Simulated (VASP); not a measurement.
Input for VASP

### POSCAR
```
Pt3Ti
1
    3.9200000000     0.0000000000     0.0000000000
    0.0000000000     3.9200000000     0.0000000000
    0.0000000000     0.0000000000     3.9200000000
Ti Pt
1 3
Direct
  0.0000000000   0.0000000000   0.0000000000
  0.0000000000   0.5000000000   0.5000000000
  0.5000000000   0.0000000000   0.5000000000
  0.5000000000   0.5000000000   0.0000000000
```

File KPOINTS:
```
Automatic mesh
0
Gamma
6 6 6
0 0 0
```

**INCAR**
```
SYSTEM = Pt3Ti
PREC = Accurate
ENCUT = 400
EDIFF = 1E-6
NELM = 100
ALGO = Normal
LREAL = .FALSE.
LASPH = .TRUE.
ISMEAR = 1
SIGMA = 0.1
LMAXMIX = 6
LWAVE = .FALSE.
LCHARG = .FALSE.
ISIF = 2
METAGGA = R2SCAN
LEPSILON = .TRUE.
```

POTCAR, in this order: Ti_sv Pt (PBE.64 set). Program: vasp_std.

The resulting files:

**standard output**
```
 POSCAR found type information on POSCAR TiPt
 POSCAR found :  2 types and       4 ions
 Reading from existing POTCAR
 Reading from existing POTCAR

 -----------------------------------------------------------------------------
|                                                                             |
|               ----> ADVICE to this user running VASP <----                  |
|                                                                             |
|     You enforced a specific xc type in the INCAR file but a different       |
|     type was found in the POTCAR file.                                      |
|     I HOPE YOU KNOW WHAT YOU ARE DOING!                                     |
|                                                                             |
 -----------------------------------------------------------------------------

 LDA part: xc-table for (None), standard interpolation
 POSCAR, INCAR and KPOINTS ok, starting setup
 WAVECAR not read
 entering main loop
       N       E                     dE             d eps       ncg     rms          rms(c)
DAV:   1     0.198507950216E+03    0.19851E+03   -0.18581E+04  1000   0.154E+03
DAV:   2    -0.155300126571E+03   -0.35381E+03   -0.34692E+03  1091   0.416E+02
DAV:   3    -0.185355375869E+03   -0.30055E+02   -0.28595E+02  1408   0.107E+02
DAV:   4    -0.186267959149E+03   -0.91258E+00   -0.90945E+00  1191   0.199E+01
DAV:   5    -0.186297911258E+03   -0.29952E-01   -0.29936E-01  1457   0.357E+00    0.230E+01
DAV:   6    -0.171211611863E+03    0.15086E+02   -0.20557E+01  1379   0.428E+01    0.895E+00
DAV:   7    -0.171747798199E+03   -0.53619E+00   -0.98946E+00  1403   0.201E+01    0.880E+00
DAV:   8    -0.171107964421E+03    0.63983E+00   -0.28754E+00  1332   0.101E+01    0.345E+00
DAV:   9    -0.171151558334E+03   -0.43594E-01   -0.24873E-01  1424   0.358E+00    0.146E+00
DAV:  10    -0.171135940179E+03    0.15618E-01   -0.25825E-01  1354   0.321E+00    0.543E-01
DAV:  11    -0.171131782746E+03    0.41574E-02   -0.21019E-02  1458   0.764E-01    0.161E-01
DAV:  12    -0.171132068772E+03   -0.28603E-03   -0.69771E-04  1245   0.185E-01    0.183E-01
DAV:  13    -0.171131476975E+03    0.59180E-03   -0.30872E-03  1447   0.360E-01    0.285E-02
DAV:  14    -0.171131499944E+03   -0.22969E-04   -0.80333E-05  1362   0.617E-02    0.241E-02
DAV:  15    -0.171131492694E+03    0.72493E-05   -0.21121E-05  1348   0.257E-02    0.854E-03
DAV:  16    -0.171131493256E+03   -0.56171E-06   -0.13592E-06   737   0.925E-03
   1 F= -.17113149E+03 E0= -.17113154E+03  d E =0.131240E-03

 -----------------------------------------------------------------------------
|                                                                             |
|     EEEEEEE  RRRRRR   RRRRRR   OOOOOOO  RRRRRR      ###     ###     ###     |
|     E        R     R  R     R  O     O  R     R     ###     ###     ###     |
|     E        R     R  R     R  O     O  R     R     ###     ###     ###     |
|     EEEEE    RRRRRR   RRRRRR   O     O  RRRRRR       #       #       #      |
|     E        R   R    R   R    O     O  R   R                               |
|     E        R    R   R    R   O     O  R    R      ###     ###     ###     |
|     EEEEEEE  R     R  R     R  OOOOOOO  R     R     ###     ###     ###     |
|                                                                             |
|     You have switched on METAGGA and linear-response routines. This         |
|     combination is currently not supported. If you have selected            |
|     LEPSILON=.TRUE., you can try using LCALCEPS=.TRUE. instead. In all      |
|     other cases, VASP will stop. SOOO sorry...                              |
|                                                                             |
|       ---->  I REFUSE TO CONTINUE WITH THIS SICK JOB ... BYE!!! <----       |
|                                                                             |
 -----------------------------------------------------------------------------
```

Problem. Read the log: what went wrong, and how is it fixed?

Solution. The cause: LEPSILON was set with a meta-GGA. VASP stops with an error: You have switched on METAGGA and linear-response routines. This combination is currently not supported. If you have selected LEPSILON=.TRUE., you can try using LCALCEPS=.TRUE. instead. In all other cases, VASP will stop. SOOO sorry... ----> I REFUSE TO CONTINUE WITH THIS SICK JOB ... BYE!!! <---- For an insulator, the way out is a GGA with LEPSILON, or finite fields (LCALCEPS) with the meta-GGA. Pt3Ti is a metal, though, and has no finite static dielectric constant, so neither makes sense here: take LEPSILON out. The plain static run on this cell (PBE GGA, plane waves, VASP's PBE PAW potentials (set 64)) converges, and its OSZICAR ends with
```
   1 F= -.29520548E+02 E0= -.29520989E+02  d E =0.132220E-02
```

The compound is Pt3Ti in the L1_2 structure. The cell was not relaxed at this level.
